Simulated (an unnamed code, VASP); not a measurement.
Two plane-wave programs on Li4Ru

```
Li Ru
1.0
    -2.63741    2.63741    2.63741
     2.63741   -2.63741    2.63741
     2.63741    2.63741   -2.63741
Li Ru
4 1
Direct
  0.34960 0.34960 0.34960
  0.65040 0.00000 0.00000
  0.00000 0.00000 0.65040
  0.00000 0.65040 0.00000
  0.00000 0.00000 0.00000
```

Change from the starting cell: species swapped into the GeF4 type (I-43m, No. 217).

Alike in both runs: task relaxation of cell and atoms; functional PBE; k mesh 6 × 6 × 6; occupations gaussian, width 0.1 eV; no spin polarisation.

```csv
,VASP,unnamed code
version,VASP 6.6.1,unnamed code
potentials or method,"VASP PAW PBE potentials, release 64 (Li_sv, Ru_pv)","scalar-relativistic, plane waves, PAW"
plane-wave cutoff (eV),600,420
valence electrons in the cell,26,28
```

```csv
,VASP,unnamed code,unnamed code less VASP
"gap on the k mesh at the Fermi level, each at its own relaxed structure (eV)",none,none,-
relaxed volume (Å³/atom),19.32,19.37,+0.042
relaxed cell length with the largest relative difference (Å),5.007,5.011,+0.0037
energy change over the relaxation (meV/atom),-2049,-1901,+147.7
```

A gap of «none» marks a metal or a gap that the smearing closes. The two sets of potentials don't hold the same shells in valence.

Caveats: the cutoff is under 1.25 times the usual one of these potentials, so pressure, stress and relaxed cells hold a basis-set (Pulay) error (VASP); the volume moved by over 15 % (VASP).

Time and hardware:

|  | VASP | unnamed code |
| --- | --- | --- |
| wall time | not given | 5.5 s |
| run on | 1 core | 1 thread |
| processor | AMD EPYC 9R45 (Zen 5) | AMD EPYC 9R45 (Zen 5) |
| launch command | `mpirun -np 1 vasp_std > vasp.out` | `dft run input.yaml --threads 1 --pin off --max-ram 2560MiB --backend cpu --events-out ev --progress --plain --runs-dir out` |

Each time is that of a single run on a host shared with other jobs, which can slow it. The unnamed code's time covers its whole relaxation, of 7 steps. The unnamed code was a development build. These times show the scale of the cost.
